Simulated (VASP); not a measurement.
Given:

```yaml
crystal:
  lattice:
    - [0.00000, 2.94745, 2.94745]
    - [2.94745, 0.00000, 2.94745]
    - [2.94745, 2.94745, 0.00000]
  atoms:
    - { symbol: Pb, position: [0.00000, 0.00000, 0.00000] }
    - { symbol: F, position: [0.25000, 0.25000, 0.25000] }
    - { symbol: F, position: [0.75000, 0.75000, 0.75000] }
```

Computed with PBEsol GGA, VASP's PBE PAW potentials (set 64) (plane waves; VASP). Settings: 600 eV cut-off, 6×6×6 Γ-centred mesh, Gaussian smearing of 0.050 eV, potentials Pb_d F.

Stress in GPa, positive for a compressed cell; the cube axes lie along x, y and z, and the ions stay on their sites.

```csv
strain,σxx,σyy,σzz
none,-0.07,-0.07,-0.07
"εxx = -1.0 %, εyy = -1.0 %, εzz = -1.0 %",2.41,2.41,2.41
"εxx = -1.0 %, εzz = -1.0 %",1.72,1.19,1.72
εyy = +0.5 %,-0.37,-0.64,-0.37
"εxx = +1.5 %, εyy = +1.5 %, εzz = +1.5 %",-3.17,-3.17,-3.17
```

### Question
Fit C11 and C12 to these rows, and predict the stress for εxx = -3.0 %, εyy = -3.0 %.

### Answer
Least squares on Δσ_i = −C11 ε_i − C12 (ε_j + ε_k) over all components shown gives C11 = 110 GPa and C12 = 56 GPa, and so σxx, σyy, σzz = 4.91, 4.91, 3.31 GPa. The run gave 5.82, 5.82, 4.28 GPa; the difference holds the non-linear terms and numerical noise.

Left out are shears, moved atoms, failed runs and, from the fit, strains over 2.5 %.

The compound is PbF2 in the fluorite structure, the β form.
